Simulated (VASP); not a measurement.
Given:

```xyz
8
Lattice="5.9883 0.0000 0.0000 0.0000 5.9883 0.0000 0.0000 0.0000 5.9883" Properties=species:S:1:pos:R:3 pbc="T T T"
Cd     5.9022     5.9022     5.9022
Cd     3.0803     3.0803     5.9022
Cd     3.0803     5.9022     3.0803
Cd     5.9022     3.0803     3.0803
Te     1.4971     1.4971     1.4971
S      4.4912     4.4912     1.4971
S      4.4912     1.4971     4.4912
S      1.4971     4.4912     4.4912
```

Calculation: PBEsol GGA, VASP's PBE PAW potentials (set 64) (plane waves; VASP 6.6.1). Numerical set-up: 400 eV cut-off, 4×4×4 Γ-centred mesh, tetrahedra with Blöchl corrections, potentials Cd Te S.

Unless said otherwise, spin-orbit coupling is left out, though it shifts the bands of the heavy elements here.

**Question.** Tabulate the total density of states (states/eV per cell) against energy (eV; zero at the valence-band maximum or, without a gap, the Fermi level).

**Answer.** 
```
E (eV) | DOS (states/eV)
    -9.92 |  0.00
    -9.59 |  0.00
    -9.26 |  0.00
    -8.82 |  0.00
    -8.48 |  0.00
    -8.15 |  0.00
    -7.82 | ############################## 84.6
    -7.38 | #### 10.4
    -7.04 | ##### 15.1
    -6.71 |  0.00
    -6.38 |  0.00
    -5.94 |  0.00
    -5.60 |  0.00
    -5.27 |  0.00
    -4.94 |  0.00
    -4.61 |  0.51
    -4.17 | ##### 14.2
    -3.83 | ## 4.63
    -3.50 | # 2.88
    -3.17 | # 1.66
    -2.73 | # 2.51
    -2.39 | ### 7.32
    -2.06 | ## 4.94
    -1.73 | #### 11.5
    -1.29 | ### 7.21
    -0.95 |  0.96
    -0.62 | ### 8.07
    -0.29 | # 3.43
     0.04 |  0.00
     0.49 |  0.00
     0.82 |  0.01
     1.15 |  0.04
     1.48 |  0.11
     1.93 |  0.44
     2.26 |  0.97
     2.59 | # 2.01
     2.92 | # 2.64
     3.36 | ## 4.58
     3.70 | # 4.13
     4.03 | ## 6.67
```
Within 2 eV below the valence-band maximum the largest weight inside VASP's projection spheres is S p, then Te p.

The structure was generated: Cd4S3Te was put into an ordered model structure (P-43m), which need not be its known phase. It was relaxed first.
